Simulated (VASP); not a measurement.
# Cr (Chromium): convergence with the k-mesh and SCF solver, part 2 of 3

How sensitive are energy and pressure of Cr (Chromium) to the k-mesh and SCF solver? The series runs use PBE. The start is a cell from a database of measured crystal structures.

VASP 6.6.1; PBE, spin-polarised from a ferromagnetic start (one magnetic atom a cell); plane waves and PAW (Cr_pv).

So far. Step 6 (K-mesh: 9 9 9): Against the run before the energy moves by -32.32 meV an atom and the pressure by +0.02 GPa, after 14 cycles in 1.6 s.

### 7. K-mesh: 13 13 13

The input, INCAR:

```
SYSTEM = Cr
PREC = Accurate
ENCUT = 400
EDIFF = 1E-06
NELM = 100
ISMEAR = -1
SIGMA = 0.05
LREAL = .FALSE.
ALGO = Normal
GGA = PE
NBANDS = 12
ISPIN = 2
MAGMOM = 3
LMAXMIX = 4
LORBIT = 11
LWAVE = .FALSE.
LCHARG = .FALSE.
KPAR = 2
ISIF = 2
```

The input, POSCAR:

```
Cr
1.0
   -1.4419500000      1.4419500000      1.4419500000
    1.4419500000     -1.4419500000      1.4419500000
    1.4419500000      1.4419500000     -1.4419500000
Cr
1
Direct
    0.0000000000      0.0000000000      0.0000000000
```

The input, KPOINTS:

```
Automatic mesh
0
Gamma
13 13 13
0 0 0
```

Potentials, in the order of the species: Cr_pv (PBE family, release 64).

Started as:

```sh
$ mpirun -np 2 vasp_std
```

The program printed:

```text
[... set-up lines as in an earlier step ...]
 entering main loop
       N       E                     dE             d eps       ncg     rms          rms(c)
DAV:   1     0.692939406000E+02    0.69294E+02   -0.60040E+03  4080   0.948E+02
DAV:   2    -0.870697820688E+01   -0.78001E+02   -0.75310E+02  4128   0.268E+02
DAV:   3    -0.974242790362E+01   -0.10354E+01   -0.10299E+01  4448   0.373E+01
DAV:   4    -0.974766930124E+01   -0.52414E-02   -0.52413E-02  4328   0.262E+00
[...]
DAV:  12    -0.950331263076E+01    0.11346E-05   -0.12128E-06  3408   0.114E-02    0.716E-03
DAV:  13    -0.950331077783E+01    0.18529E-05   -0.41977E-07  2168   0.686E-03    0.127E-03
DAV:  14    -0.950331051548E+01    0.26236E-06   -0.24786E-08  2028   0.223E-03
   1 F= -.95033105E+01 E0= -.95017584E+01  d E =-.310432E-02  mag=    -0.0000
```

The job ended after 2.4 s (2 MPI ranks of Intel Xeon 6975P-C (Granite Rapids), shared host; peak memory 0.23 GiB).

OUTCAR, selected parts (step 7):

```text
  Total       -0.8145288     -0.8145288     -0.8145288      0.0000000     -0.0000000      0.0000000
  in kB     -108.8194246   -108.8194246   -108.8194246      0.0000000     -0.0000000      0.0000000
  external PRESSURE =    -108.8194246 kB  Pullay stress =       0.0000000 kB

 POSITION                                       TOTAL-FORCE (eV/Angst)
 -----------------------------------------------------------------------------------
      0.00000      0.00000      0.00000        -0.000000     -0.000000     -0.000000
 -----------------------------------------------------------------------------------
    total drift:                                0.000000      0.000000     -0.000000

  FREE ENERGIE OF THE ION-ELECTRON SYSTEM (eV)
  ---------------------------------------------------
  free  energy   TOTEN  =        -9.5033105155 eV

  energy  without entropy=       -9.5002061937  energy(sigma->0) =       -9.50175835

[... 2 parts as in an earlier step ...]

[... 2 further parts left out ...]
[key lines of the parts left out:]
E-fermi :  10.4750
```

Against the run before the energy moves by +1.98 meV an atom and the pressure by +0.09 GPa, after 14 cycles in 2.4 s.

### 8. K-mesh: 16 16 16

INCAR is that of step 7.

POSCAR is that of step 7.

The input, KPOINTS:

```
Automatic mesh
0
Gamma
16 16 16
0 0 0
```

Started as:

```sh
$ mpirun -np 2 vasp_std
```

The program printed:

```text
[... set-up lines as in an earlier step ...]
 entering main loop
       N       E                     dE             d eps       ncg     rms          rms(c)
DAV:   1     0.700738732187E+02    0.70074E+02   -0.59605E+03  7044   0.943E+02
DAV:   2    -0.869787353549E+01   -0.78772E+02   -0.75991E+02  7140   0.268E+02
DAV:   3    -0.974101578705E+01   -0.10431E+01   -0.10368E+01  7688   0.374E+01
DAV:   4    -0.974636394529E+01   -0.53482E-02   -0.53478E-02  7480   0.264E+00
[...]
DAV:  10    -0.949951880544E+01   -0.33136E-03   -0.40018E-04  7216   0.225E-01    0.529E-02
DAV:  11    -0.949953461108E+01   -0.15806E-04   -0.22118E-05  7704   0.434E-02    0.214E-02
DAV:  12    -0.949953391201E+01    0.69908E-06   -0.12044E-06  5376   0.952E-03
   1 F= -.94995339E+01 E0= -.94967306E+01  d E =-.560658E-02  mag=     0.0001
```

Elapsed: 3.2 s, on 2 MPI ranks; peak memory 0.24 GiB; 5.5 s of CPU time.

OUTCAR, selected parts (step 8):

```text
  Total       -0.8380512     -0.8380512     -0.8380512      0.0000000      0.0000000     -0.0000000
  in kB     -111.9619750   -111.9619750   -111.9619750      0.0000000      0.0000000     -0.0000000
  external PRESSURE =    -111.9619750 kB  Pullay stress =       0.0000000 kB

  FREE ENERGIE OF THE ION-ELECTRON SYSTEM (eV)
  ---------------------------------------------------
  free  energy   TOTEN  =        -9.4995339120 eV

  energy  without entropy=       -9.4939273284  energy(sigma->0) =       -9.49673062

[... 3 parts as in an earlier step ...]

[... 2 further parts left out ...]
[key lines of the parts left out:]
E-fermi :  10.4148
```

Against the run before the energy moves by +5.03 meV an atom and the pressure by -0.31 GPa, after 12 cycles in 3.2 s.

### 9. K-mesh: 20 20 20

INCAR is that of step 8.

POSCAR is that of step 8.

The input, KPOINTS:

```
Automatic mesh
0
Gamma
20 20 20
0 0 0
```

Started as:

```sh
$ mpirun -np 2 vasp_std
```

The program printed:

```text
[... set-up lines as in an earlier step ...]
 entering main loop
       N       E                     dE             d eps       ncg     rms          rms(c)
DAV:   1     0.692811375612E+02    0.69281E+02   -0.59817E+03 12504   0.945E+02
DAV:   2    -0.868920063007E+01   -0.77970E+02   -0.75148E+02 12596   0.267E+02
DAV:   3    -0.974306103458E+01   -0.10539E+01   -0.10465E+01 13644   0.373E+01
DAV:   4    -0.974845319121E+01   -0.53922E-02   -0.53919E-02 13140   0.264E+00
[...]
DAV:  10    -0.949868708639E+01   -0.31028E-03   -0.39795E-04 12736   0.226E-01    0.515E-02
DAV:  11    -0.949870309617E+01   -0.16010E-04   -0.21100E-05 13608   0.404E-02    0.212E-02
DAV:  12    -0.949870211267E+01    0.98350E-06   -0.11368E-06  9672   0.937E-03
   1 F= -.94987021E+01 E0= -.94957984E+01  d E =-.580736E-02  mag=     0.0000
```

It took 5 s on 2 MPI ranks; peak memory 0.27 GiB; 8.9 s of CPU time.

Parts of OUTCAR (step 9):

```text
  Total       -0.8412539     -0.8412539     -0.8412539      0.0000000      0.0000000      0.0000000
  in kB     -112.3898512   -112.3898512   -112.3898512      0.0000000      0.0000000      0.0000000
  external PRESSURE =    -112.3898512 kB  Pullay stress =       0.0000000 kB

 POSITION                                       TOTAL-FORCE (eV/Angst)
 -----------------------------------------------------------------------------------
      0.00000      0.00000      0.00000        -0.000000      0.000000      0.000000
 -----------------------------------------------------------------------------------
    total drift:                               -0.000000      0.000000      0.000000

  FREE ENERGIE OF THE ION-ELECTRON SYSTEM (eV)
  ---------------------------------------------------
  free  energy   TOTEN  =        -9.4987021127 eV

  energy  without entropy=       -9.4928947551  energy(sigma->0) =       -9.49579843

[... 2 parts as in an earlier step ...]

[... 2 further parts left out ...]
[key lines of the parts left out:]
E-fermi :  10.4612
```

Against the run before the energy moves by +0.93 meV an atom and the pressure by -0.04 GPa, after 12 cycles in 5 s.

### 10. The k-mesh series as a table

This step: convergence of PBE results with the mesh; plane waves and PAW (VASP 6.6.1).

No new run; the numbers come from the runs before.

Differences are taken from the run with 20 20 20. Results of the series, by row:

```
 setting     status  energy less the reference (meV/atom)  pressure (GPa)  moment (μB)  SCF cycles  wall time (s)
   3 3 3  converged                                 275.7           -1.41      -0.3692          14              1
   4 4 4  converged                                 41.63          -11.72     -1.35e-5          14            1.2
   6 6 6  converged                                -46.11          -12.23      3.40e-5          12            1.2
   7 7 7  converged                                 24.38          -10.99      6.67e-4          13            1.4
   9 9 9  converged                                -7.941          -10.97      2.00e-4          14            1.6
13 13 13  converged                                 -5.96          -10.88      2.44e-5          14            2.4
16 16 16  converged                               -0.9322           -11.2      4.61e-4          12            3.2
20 20 20  converged                                     0          -11.24      5.95e-4          12              5
```

### 11. SCF solver: ALGO = Normal

This step: PBE, spin-polarised from a ferromagnetic start (one magnetic atom a cell); plane waves and PAW (Cr_pv) (VASP 6.6.1).

All solvers should reach one answer; they differ in cycles and robustness.

INCAR is that of step 9.

POSCAR is that of step 9.

The input, KPOINTS:

```
Automatic mesh
0
Gamma
11 11 11
0 0 0
```

Started as:

```sh
$ mpirun -np 2 vasp_std
```

The program printed:

```text
[... set-up lines as in an earlier step ...]
 entering main loop
       N       E                     dE             d eps       ncg     rms          rms(c)
DAV:   1     0.713821037402E+02    0.71382E+02   -0.60697E+03  2704   0.956E+02
DAV:   2    -0.867755146275E+01   -0.80060E+02   -0.77300E+02  2748   0.270E+02
DAV:   3    -0.974351877753E+01   -0.10660E+01   -0.10555E+01  3000   0.374E+01
DAV:   4    -0.974898978287E+01   -0.54710E-02   -0.54709E-02  2844   0.265E+00
DAV:   5    -0.974905086498E+01   -0.61082E-04   -0.61081E-04  2992   0.257E-01    0.181E+01
DAV:   6    -0.944198035397E+01    0.30707E+00   -0.45775E+00  2812   0.344E+01    0.399E+00
DAV:   7    -0.948930768045E+01   -0.47327E-01   -0.17576E-01  2800   0.404E+00    0.225E+00
DAV:   8    -0.949198608152E+01   -0.26784E-02   -0.57788E-03  2816   0.109E+00    0.950E-01
DAV:   9    -0.948785947543E+01    0.41266E-02   -0.18076E-03  2844   0.596E-01    0.247E-01
DAV:  10    -0.948815349941E+01   -0.29402E-03   -0.43802E-04  2788   0.211E-01    0.512E-02
DAV:  11    -0.948816687135E+01   -0.13372E-04   -0.13214E-05  2988   0.353E-02    0.217E-02
DAV:  12    -0.948816429479E+01    0.25766E-05   -0.25866E-06  2268   0.137E-02    0.455E-03
DAV:  13    -0.948816331784E+01    0.97695E-06   -0.60114E-07  1548   0.855E-03
   1 F= -.94881633E+01 E0= -.94832770E+01  d E =-.977263E-02  mag=     0.0003
```

Run time: 2 s. Hardware: 2 MPI ranks; peak memory 0.22 GiB.

From OUTCAR (step 11):

```text
   k-points           NKPTS =     56   k-points in BZ     NKDIM =     56   number of bands    NBANDS=     12

   NELECT =      12.0000    total number of electrons

 E-fermi :  10.4386

 spin component 1
 k-point     1 :       0.0000    0.0000    0.0000
  band No.  band energies     occupation
    ...
      3     -32.3234      1.00000
      4       2.7244      1.00000
      5       9.5958      1.00000
      6       9.5958      1.00000
      7       9.5958      1.00000
      8      11.5228      0.00000
      9      11.5228      0.00000
     10      17.5566      0.00000
     11      32.4545      0.00000
     12      32.4545      0.00000

 k-point     2 :       0.0909    0.0000    0.0000
  band No.  band energies     occupation
    ...
      3     -32.3232      1.00000
      4       3.0725      1.00000
      5       9.4661      1.00000
      6       9.5695      1.00000
      7       9.8281      1.00000
      8      11.3876      0.00000
      9      11.5328      0.00000
     10      17.5570      0.00000
     11      31.5614      0.00000
     12      32.2951      0.00000

  Total       -0.7978562     -0.7978562     -0.7978562      0.0000000     -0.0000000      0.0000000
  in kB     -106.5920028   -106.5920028   -106.5920028      0.0000000     -0.0000000      0.0000000
  external PRESSURE =    -106.5920028 kB  Pullay stress =       0.0000000 kB

  FREE ENERGIE OF THE ION-ELECTRON SYSTEM (eV)
  ---------------------------------------------------
  free  energy   TOTEN  =        -9.4881633178 eV

  energy  without entropy=       -9.4783906905  energy(sigma->0) =       -9.48327700

[... 8 parts as in an earlier step ...]

[... 15 further parts left out ...]
```

The k-mesh is coarse for a metal.

Numbers from this step:

- SCF cycles: 13
- irreducible k-points: 56
- free energy (TOTEN): -9.488 eV
- energy at zero smearing: -9.483 eV
- Fermi energy: 10.44 eV
- pressure: -10.66 GPa

The series starts at -9.4833 eV an atom and -10.66 GPa, after 13 cycles in 2 s.

### 12. SCF solver: ALGO = Fast

INCAR, as its differences from that of step 11:

```diff
@@ -8,3 +8,3 @@
 LREAL = .FALSE.
-ALGO = Normal
+ALGO = Fast
 GGA = PE
```

POSCAR is that of step 11.

KPOINTS is that of step 11.

Started as:

```sh
$ mpirun -np 2 vasp_std
```

The program printed:

```text
[... set-up lines as in an earlier step ...]
 entering main loop
       N       E                     dE             d eps       ncg     rms          rms(c)
[... 5 cycles as in an earlier step ...]
RMM:   6    -0.943956132374E+01    0.30949E+00   -0.42478E+00  2856   0.235E+01    0.396E+00
RMM:   7    -0.948901352913E+01   -0.49452E-01   -0.15114E-01  2894   0.408E+00    0.225E+00
RMM:   8    -0.949212785190E+01   -0.31143E-02   -0.89077E-03  3123   0.116E+00    0.977E-01
RMM:   9    -0.948777472112E+01    0.43531E-02   -0.21346E-03  3104   0.600E-01    0.313E-01
RMM:  10    -0.948815091942E+01   -0.37620E-03   -0.46630E-04  3029   0.276E-01    0.591E-02
RMM:  11    -0.948816801192E+01   -0.17093E-04   -0.60216E-05  3094   0.983E-02    0.212E-02
RMM:  12    -0.948816513304E+01    0.28789E-05   -0.71172E-06  2687   0.367E-02    0.911E-03
RMM:  13    -0.948816328787E+01    0.18452E-05   -0.21640E-06  2165   0.200E-02    0.250E-03
RMM:  14    -0.948816304402E+01    0.24385E-06   -0.25595E-07  1601   0.703E-03
   1 F= -.94881630E+01 E0= -.94832766E+01  d E =-.977279E-02  mag=     0.0000
```

Wall time 2.2 s (2 MPI ranks); peak memory 0.21 GiB; 3.3 s of CPU time.

Parts of OUTCAR (step 12):

```text
  Total       -0.7965999     -0.7965999     -0.7965999      0.0000000      0.0000000      0.0000000
  in kB     -106.4241598   -106.4241598   -106.4241598      0.0000000      0.0000000      0.0000000
  external PRESSURE =    -106.4241598 kB  Pullay stress =       0.0000000 kB

  FREE ENERGIE OF THE ION-ELECTRON SYSTEM (eV)
  ---------------------------------------------------
  free  energy   TOTEN  =        -9.4881630440 eV

  energy  without entropy=       -9.4783902551  energy(sigma->0) =       -9.48327665

 magnetization (x)
# of ion       s       p       d       tot
------------------------------------------
    1        0.000   0.000   0.000   0.000

[... 3 parts as in an earlier step ...]

[... 1 further part left out ...]
[key lines of the parts left out:]
E-fermi :  10.4386
```

Against the first of the series the energy stays within 0.01 meV an atom; the pressure moves by +0.02 GPa, after 14 cycles in 2.2 s.

### 13. SCF solver: ALGO = VeryFast

INCAR, as its differences from that of step 12:

```diff
@@ -8,3 +8,3 @@
 LREAL = .FALSE.
-ALGO = Fast
+ALGO = VeryFast
 GGA = PE
```

POSCAR is that of step 12.

KPOINTS is that of step 12.

Started as:

```sh
$ mpirun -np 2 vasp_std
```

The program printed:

```text
[... set-up lines as in an earlier step ...]
 entering main loop
       N       E                     dE             d eps       ncg     rms          rms(c)
RMM:   1     0.219829366048E+02    0.21983E+02   -0.48810E+03  1344   0.843E+02
RMM:   2    -0.128847840925E+02   -0.34868E+02   -0.10293E+03  1344   0.269E+02
RMM:   3    -0.709488603834E+01    0.57899E+01   -0.93148E+01  1344   0.101E+02
RMM:   4    -0.923263052025E+01   -0.21377E+01   -0.11871E+01  1344   0.388E+01
[...]
RMM:  17    -0.948815261402E+01   -0.28647E-03   -0.28042E-04  3139   0.208E-01    0.576E-02
RMM:  18    -0.948816677502E+01   -0.14161E-04   -0.25007E-05  3179   0.652E-02    0.215E-02
RMM:  19    -0.948816460976E+01    0.21653E-05   -0.38982E-06  2626   0.269E-02    0.591E-03
WARNING in EDDRMM: call to ZHEGV failed, returncode =   6  3     10
RMM:  20    -0.948816316859E+01    0.14412E-05   -0.89960E-07  1894   0.134E-02    0.229E-03
RMM:  21    -0.948816308437E+01    0.84219E-07   -0.14063E-07  1612   0.525E-03
   1 F= -.94881631E+01 E0= -.94832767E+01  d E =-.977278E-02  mag=    -0.0000
```

Elapsed: 2.6 s, on 2 MPI ranks; peak memory 0.22 GiB; 4 s of CPU time.

OUTCAR, selected parts (step 13):

```text
  Total       -0.7956664     -0.7956664     -0.7956664     -0.0000000      0.0000000     -0.0000000
  in kB     -106.2994448   -106.2994448   -106.2994448     -0.0000000      0.0000000     -0.0000000
  external PRESSURE =    -106.2994448 kB  Pullay stress =       0.0000000 kB

 POSITION                                       TOTAL-FORCE (eV/Angst)
 -----------------------------------------------------------------------------------
      0.00000      0.00000      0.00000         0.000000     -0.000000      0.000000
 -----------------------------------------------------------------------------------
    total drift:                                0.000000      0.000000     -0.000000

  FREE ENERGIE OF THE ION-ELECTRON SYSTEM (eV)
  ---------------------------------------------------
  free  energy   TOTEN  =        -9.4881630844 eV

  energy  without entropy=       -9.4783903000  energy(sigma->0) =       -9.48327669

[... 3 parts as in an earlier step ...]

[... 1 further part left out ...]
[key lines of the parts left out:]
E-fermi :  10.4386
```

Against the first of the series the energy stays within 0.01 meV an atom; the pressure moves by +0.03 GPa, after 21 cycles in 2.6 s.

### 14. SCF solver: ALGO = All

INCAR, as its differences from that of step 13:

```diff
@@ -8,3 +8,3 @@
 LREAL = .FALSE.
-ALGO = VeryFast
+ALGO = All
 GGA = PE
```

POSCAR is that of step 13.

KPOINTS is that of step 13.

Started as:

```sh
$ mpirun -np 2 vasp_std
```

The program printed:

```text
[... set-up lines as in an earlier step ...]
 entering main loop
       N       E                     dE             d eps       ncg     rms           ort
DAV:   1     0.713821037402E+02    0.71382E+02   -0.65006E+03   672   0.115E+03
DAV:   2    -0.867755146275E+01   -0.80060E+02   -0.77300E+02   672   0.270E+02
DAV:   3    -0.974351877753E+01   -0.10660E+01   -0.10555E+01   672   0.374E+01
DAV:   4    -0.974898978287E+01   -0.54710E-02   -0.54709E-02   672   0.265E+00
DAV:   5    -0.974905086498E+01   -0.61082E-04   -0.61081E-04   672   0.257E-01
SDA:   6    -0.639502782214E+01    0.33540E+01   -0.61081E-04   672   0.144E+02   0.000E+00
 gam= 0.000 g(H,U,f)=  0.976E+01 0.424E+01 0.378E+00 ort(H,U,f) = 0.000E+00 0.000E+00 0.000E+00
 gam= 0.000 trial= 0.400  step=  0.3189 mean=  0.4000
CGA:   7    -0.870288002631E+01   -0.23079E+01   -0.22911E+01   672   0.138E+01  -0.821E-01
 gam= 0.096 g(H,U,f)=  0.780E+00 0.460E+00 0.136E+00 ort(H,U,f) =-0.161E+01 0.144E+01 0.866E-01
 gam= 0.096 trial= 0.392  step=  0.6961 mean=  0.3919
[...]
gam= 0.244 trial= 0.561  step=  0.6795 mean=  0.5614
CGA:  17    -0.948814401392E+01   -0.41045E-04   -0.40913E-04   672   0.350E-04   0.220E-05
 gam= 0.297 g(H,U,f)=  0.261E-04 0.692E-05 0.204E-05 ort(H,U,f) =-0.323E-05 0.287E-05 0.255E-05
 gam= 0.297 trial= 0.573  step=  0.7497 mean=  0.5732
CGA:  18    -0.948815731905E+01   -0.13305E-04   -0.13381E-04   672   0.109E-04  -0.869E-06
 gam= 0.312 g(H,U,f)=  0.927E-05 0.117E-05 0.479E-06 ort(H,U,f) =-0.545E-05 0.327E-05 0.131E-05
 gam= 0.312 trial= 0.591  step=  0.8239 mean=  0.5908
CGA:  19    -0.948816153311E+01   -0.42141E-05   -0.43864E-05   672   0.355E-05  -0.148E-05
 gam= 0.325 g(H,U,f)=  0.331E-05 0.173E-06 0.692E-07 ort(H,U,f) =-0.245E-05 0.670E-06 0.293E-06
 gam= 0.325 trial= 0.614  step=  0.8099 mean=  0.6141
CGA:  20    -0.948816275560E+01   -0.12225E-05   -0.12428E-05   672   0.108E-05  -0.221E-06
 gam= 0.303 g(H,U,f)=  0.103E-05 0.353E-07 0.133E-07 ort(H,U,f) =-0.180E-06-0.584E-07 0.172E-07
 gam= 0.303 trial= 0.634  step=  0.6308 mean=  0.6337
CGA:  21    -0.948816307511E+01   -0.31951E-06   -0.31804E-06   672   0.284E-06   0.132E-06
 gam= 0.264 g(H,U,f)=  0.231E-06 0.429E-07 0.109E-07 ort(H,U,f) = 0.135E-06-0.995E-08 0.640E-08
 gam= 0.264 trial= 0.633  step=  0.5373 mean=  0.6334
 final diagonalization occupied
   1 F= -.94881631E+01 E0= -.94832766E+01  d E =-.977294E-02  mag=    -0.0003
```

Run time: 3 s. Hardware: 2 MPI ranks; peak memory 0.23 GiB; 5.1 s of CPU time.

Parts of OUTCAR (step 14):

```text
  Total       -0.7959815     -0.7959815     -0.7959815      0.0000000     -0.0000000      0.0000000
  in kB     -106.3415505   -106.3415505   -106.3415505      0.0000000     -0.0000000      0.0000000
  external PRESSURE =    -106.3415505 kB  Pullay stress =       0.0000000 kB

 POSITION                                       TOTAL-FORCE (eV/Angst)
 -----------------------------------------------------------------------------------
      0.00000      0.00000      0.00000        -0.000000     -0.000000      0.000000
 -----------------------------------------------------------------------------------
    total drift:                                0.000000      0.000000      0.000000

  FREE ENERGIE OF THE ION-ELECTRON SYSTEM (eV)
  ---------------------------------------------------
  free  energy   TOTEN  =        -9.4881630751 eV

  energy  without entropy=       -9.4783901325  energy(sigma->0) =       -9.48327660

 magnetization (x)
# of ion       s       p       d       tot
------------------------------------------
    1        0.000   0.000  -0.000  -0.000

[... 2 parts as in an earlier step ...]

[... 1 further part left out ...]
[key lines of the parts left out:]
E-fermi :  10.4388
```

Against the first of the series the energy stays within 0.01 meV an atom; the pressure moves by +0.03 GPa, after 21 cycles in 3 s.

[end of part 2 of 3]

[Lines on the potential files, build, host, timing and source positions are cut from VASP's logs without a mark.]

[Logs are printed without paths, hosts, clocks, repeated set-up lines and the standing remarks that a program may print on its own settings, such as how far it seeks lower states.]

[Hosts, paths, dates, database ids (printed as entryN), source tags and the programs' standing remarks are cut or masked in the printed files.]

[A measured line is paired with the nearest computed mode of its activity, which favours agreement.]

[In band tables of VASP the shares of atoms and orbitals are scaled to a sum of 1 inside the atoms' spheres.]
